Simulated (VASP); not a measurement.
# PbBrF (P1) in VASP: single point with r2SCAN

Aim: the single point of PbBrF with r2SCAN.

Program: VASP 6.6.1. These are calculated values, not measurements. Logs are shortened: lines on timing, memory, paths and dates and some standing lists are left out, and cuts for length are marked.

**1. Starting point**

The typed cell holds 6 atoms: a = 4.163 Å, b = 4.191 Å, c = 7.333 Å, α = 90.56°, β = 92.75°, γ = 90.16°.

The cell was built by a generator and needn't be a form met in nature.

**2. Single point, r2SCAN**

The input, POSCAR:

```
PbBrF
1.0
    4.1617250600     -0.0061851200     -0.0983597200
   -0.0061851200      4.1906804000     -0.0202649900
   -0.1785994100     -0.0367977900      7.3309878000
Pb F Br
2 2 2
Direct
    0.0088690000      0.5441540000      0.1835940000
    0.5339020000      0.9881250000      0.8040680000
    0.9925470000      0.9970920000      0.0059210000
    0.5138410000      0.4823240000      0.0255530000
    0.0434710000      0.5324750000      0.6416080000
    0.5224840000      0.0497290000      0.3482380000
```

The input, INCAR.step1:

```
SYSTEM = PbBrF
ALGO = Normal
EDIFF = 1E-4
ENCUT = 520
GGA = PE
ISMEAR = -1
LASPH = .True.
LCHARG = .False.
LREAL = .False.
LWAVE = .True.
NBANDS = 37
NELM = 100
PREC = Accurate
SIGMA = 0.1
```

The input, INCAR.step2:

```
SYSTEM = PbBrF
ALGO = Normal
EDIFF = 1E-6
ENCUT = 520
ISIF = 2
ISMEAR = -1
ISTART = 1
LASPH = .True.
LCHARG = .False.
LMIXTAU = .True.
LREAL = .False.
LWAVE = .False.
METAGGA = R2SCAN
NBANDS = 37
NELM = 100
PREC = Accurate
SIGMA = 0.1
```

The input, KPOINTS:

```
Automatic mesh
0
Gamma
  4 4 3
  0.5 0 0
```

Potentials or basis: VASP PAW PBE potentials, release 64 (Pb_d, F, Br).

Command:

```
> cat potpaw_PBE.64/Pb_d/POTCAR potpaw_PBE.64/F/POTCAR potpaw_PBE.64/Br/POTCAR > POTCAR
> cp INCAR.step1 INCAR
> mpirun -np 1 vasp_std > vasp.out
> cp INCAR.step2 INCAR
> mpirun -np 1 vasp_std > vasp.out
```

OUTCAR:

```text
SYSTEM = PbBrF
   EDIFF = 1E-6
   ENCUT = 520
   ISIF = 2
   ISMEAR = -1
   ISTART = 1
   LASPH = .True.
   LREAL = .False.
   METAGGA = R2SCAN
   NELM = 100
   PREC = Accurate

 ion  position               nearest neighbor table
   1  0.009  0.544  0.184-   3 2.31   4 2.33   4 2.46   3 2.62   6 3.18   6 3.19   6 3.19   6 3.20
                             5 3.36   2 3.84   2 4.05   2 4.08
   2  0.534  0.988  0.804-   3 2.36   4 2.62   4 2.69   3 2.76   5 2.99   5 3.13   5 3.26   6 3.35
                             5 3.38   1 3.84   1 4.05   1 4.08
   3  0.993  0.997  0.006-   1 2.31   2 2.36   1 2.62   2 2.76
   4  0.514  0.482  0.026-   1 2.33   1 2.46   2 2.62   2 2.69
   5  0.043  0.532  0.642-   2 2.99   2 3.13   2 3.26   1 3.36   2 3.38
   6  0.522  0.050  0.348-   1 3.18   1 3.19   1 3.19   1 3.20   2 3.35

  LATTYP: Found a triclinic cell.
 ALAT       =     9.2974708027
 B/A-ratio  =     0.4507391366
 C/A-ratio  =     0.4477445443
 COS(alpha) =     0.0028469901
 COS(beta)  =     0.4111992975
 COS(gamma) =     0.4597561743

  Lattice vectors:

 A1 = (   3.9893107700,  -4.2336633100,   7.2528930700)
 A2 = (   0.0061851200,  -4.1906804000,   0.0202649900)
 A3 = (   4.1617250600,  -0.0061851200,  -0.0983597200)

Analysis of symmetry for initial positions (statically):
=====================================================================
 Subroutine PRICEL returns:
 Original cell was already a primitive cell.

 Routine SETGRP: Setting up the symmetry group for a
 triclinic supercell.

 Subroutine GETGRP returns: Found  1 space group operations
 (whereof  1 operations were pure point group operations)
 out of a pool of  2 trial point group operations.

The static configuration has the point symmetry C_1 .

Analysis of symmetry for dynamics (positions and initial velocities):
=====================================================================
 Subroutine PRICEL returns:
 Original cell was already a primitive cell.

 Routine SETGRP: Setting up the symmetry group for a
 triclinic supercell.

 Subroutine GETGRP returns: Found  1 space group operations
 (whereof  1 operations were pure point group operations)
 out of a pool of  2 trial point group operations.

The dynamic configuration has the point symmetry C_1 .

 Subroutine INISYM returns: Found  1 space group operations
 (whereof  1 operations are pure point group operations),
[... 102 lines left out ...]
   NELM   =    100;   NELMIN=  2; NELMDL=  0     # of ELM steps
   EDIFF  = 0.1E-05   stopping-criterion for ELM
   LREAL  =      F    real-space projection
   EDIFFG = 0.1E-04   stopping-criterion for IOM
   NSW    =      0    number of steps for IOM
   IBRION =     -1    ionic relax: 0-MD 1-quasi-New 2-CG
   NFREE  =      0    steps in history (QN), initial steepest desc. (CG)
   ISIF   =      2    stress and relaxation
   ISYM   =      2    0-nonsym 1-usesym 2-fastsym
   POTIM  = 0.5000    time-step for ionic-motion
   TEBEG  =    0.0;   TEEND  =   0.0 temperature during run
   PSTRESS=    0.0 pullay stress
   NELECT =      56.0000    total number of electrons
   NUPDOWN=      -1.0000    fix difference up-down
   EMIN   =  10.00;   EMAX   =-10.00  energy-range for DOS
   EFERMI =   0.00;   METHOD = LEGACY
   ISMEAR =    -1;   SIGMA  =   0.10  broadening in eV -4-tet -1-fermi 0-gaus
   EFERMI_NEDOS =   21; number of points for ismear=-14 and -15
   IALGO  =     38    algorithm
   IMIX   =      4    mixing-type and parameters
     AMIX     =   0.40;   BMIX     =  1.00
     AMIX_MAG =   1.60;   BMIX_MAG =  1.00
  volume/ion in A,a.u.               =      21.30       143.72
  Fermi-wavevector in a.u.,A,eV,Ry     =   1.243516  2.349904 21.039117  1.546331
  Thomas-Fermi vector in A             =   2.377823
   LORBIT       =      0    0 simple, 1 ext, 2 COOP (PROOUT), +10 PAW based schemes
   METAGGA = R2SCAN    functional components
   LHFCALC =     F    Hartree Fock is set to
   AEXX    =    0.0000 exact exchange contribution
   IVDW    =     0    specifies the selected vdW correction
   LEPSILON=     F    determine dielectric tensor
   LRPA    =     F    only Hartree local field effects (RPA)
 non-spin polarized calculation
  energy-cutoff  :      520.00
  volume of cell :      127.78
 maximum number of plane-waves:      3457
   NGX = 15   NGY = 15   NGZ = 27

 number of electron      56.0000001 magnetization

 Free energy of the ion-electron system (eV)
  ---------------------------------------------------
  ext. energy  EPLUGINS =         0.00000000
  ---------------------------------------------------
  free energy    TOTEN  =      -156.00995676 eV

  energy without entropy =     -156.00995672  energy(sigma->0) =     -156.00995674

 E-fermi :   4.8485     XC(G=0): -10.3026

 val. band max:        3.1125146721   @ k =   0.3750  -0.0000   0.0000
 cond. band min:       6.4891556005   @ k =   0.1250  -0.0000   0.3333
 fundamental gap:      3.3766409285
 Fermi energy:         4.8485193595

 k-point     1 :       0.1250   -0.0000    0.0000
  band No.  band energies     occupation
      1     -20.8984      2.00000
      2     -20.4771      2.00000
      3     -13.3037      2.00000
      4     -13.2874      2.00000
      5     -13.2619      2.00000
      6     -13.2366      2.00000
[... 949 lines left out ...]
     36      13.9624      0.00000
     37      14.1042      0.00000

------------------------ aborting loop because EDIFF is reached ----------------------------------------

  FORCE on cell =-STRESS in cart. coord.  units (eV):
  Direction    XX          YY          ZZ          XY          YZ          ZX
  --------------------------------------------------------------------------------------
  -------------------------------------------------------------------------------------
  Total        4.0302417      3.1921362      3.8135421      0.3024956     -0.7087358      1.9024331
  in kB       50.5339252     40.0251860     47.8167980      3.7928968     -8.8866142     23.8540066
  external PRESSURE =      46.1253030 kB  Pullay stress =       0.0000000 kB

 VOLUME and BASIS-vectors are now :
 -----------------------------------------------------------------------------
  energy-cutoff  :      520.00
  volume of cell :      127.78
      direct lattice vectors                 reciprocal lattice vectors
     4.161725060 -0.006185120 -0.098359720     0.240424022  0.000383181  0.005859195
    -0.006185120  4.190680400 -0.020264990     0.000383182  0.238631138  0.001207141
    -0.178599410 -0.036797790  7.330987800     0.003226824  0.000664787  0.136489215

 POSITION                                       TOTAL-FORCE (eV/Angst)
 -----------------------------------------------------------------------------------
      0.00075      2.27356      1.33403         0.333848     -0.440741      1.196131
      2.07224      4.10803      5.82207        -0.274571      0.243733     -0.343493
      4.12348      4.17214     -0.07443         0.434738      0.433759     -0.457763
      2.13092      2.01715      0.12701        -0.231752      0.375983     -1.167048
      0.06303      2.20755      4.68855        -0.319476     -0.242517      0.359481
      2.11193      0.19235      2.50053         0.057212     -0.370216      0.412692
 -----------------------------------------------------------------------------------
    total drift:                                0.000766     -0.001767     -0.000835

  FREE ENERGIE OF THE ION-ELECTRON SYSTEM (eV)
  ---------------------------------------------------
  free  energy   TOTEN  =      -156.0099567564 eV

  energy  without entropy=     -156.0099567183  energy(sigma->0) =     -156.00995674
```

OSZICAR.step1:

```text
N       E                     dE             d eps       ncg     rms          rms(c)
DAV:   1     0.665944677764E+03    0.66594E+03   -0.26281E+04  1776   0.165E+03
DAV:   2     0.733578422524E+02   -0.59259E+03   -0.56682E+03  1819   0.451E+02
DAV:   3    -0.208199235253E+02   -0.94178E+02   -0.91320E+02  2208   0.193E+02
DAV:   4    -0.255908002344E+02   -0.47709E+01   -0.47454E+01  2128   0.441E+01
DAV:   5    -0.257357988033E+02   -0.14500E+00   -0.14496E+00  2283   0.830E+00    0.879E+00
DAV:   6    -0.235114925434E+02    0.22243E+01   -0.68051E+00  2513   0.240E+01    0.320E+00
DAV:   7    -0.235212942425E+02   -0.98017E-02   -0.12245E+00  2012   0.586E+00    0.223E+00
DAV:   8    -0.235141171332E+02    0.71771E-02   -0.21615E-01  2006   0.337E+00    0.696E-01
DAV:   9    -0.235095326054E+02    0.45845E-02   -0.40601E-02  2774   0.163E+00    0.303E-01
DAV:  10    -0.235102244843E+02   -0.69188E-03   -0.80453E-03  2269   0.649E-01    0.697E-02
DAV:  11    -0.235103676924E+02   -0.14321E-03   -0.39590E-04  1883   0.129E-01    0.420E-02
DAV:  12    -0.235104022688E+02   -0.34576E-04   -0.14357E-04  1291   0.793E-02
   1 F= -.23510402E+02 E0= -.23510402E+02  d E =-.268192E-06
```

It took 4.2 min on 1 thread of Intel Xeon Platinum 8488C (Sapphire Rapids), shared host; peak memory 0.3 GiB.

What came out:

```
Free energy            : -156.0100 eV
Pressure               : 4.6 GPa
Largest force          : 1.318 eV/Å
Band gap on the k mesh : 3.38 eV, indirect (least direct gap 3.48 eV)
```

Forces in eV/Å, atoms in the order of the input:
```
Pb   0.334 -0.441  1.196
Pb  -0.275  0.244 -0.343
F    0.435  0.434 -0.458
F   -0.232  0.376 -1.167
Br  -0.319 -0.243  0.359
Br   0.057 -0.370  0.413
```

Stress tensor (GPa, compression positive):
```
 5.05  0.38  2.39
 0.38  4.00 -0.89
 2.39 -0.89  4.78
```

Caveat: the PAW data sets were made with another functional, which shifts forces and pressure a little; spin-orbit coupling is left out, which as a rule narrows the gap of such compounds by several tenths of an eV.
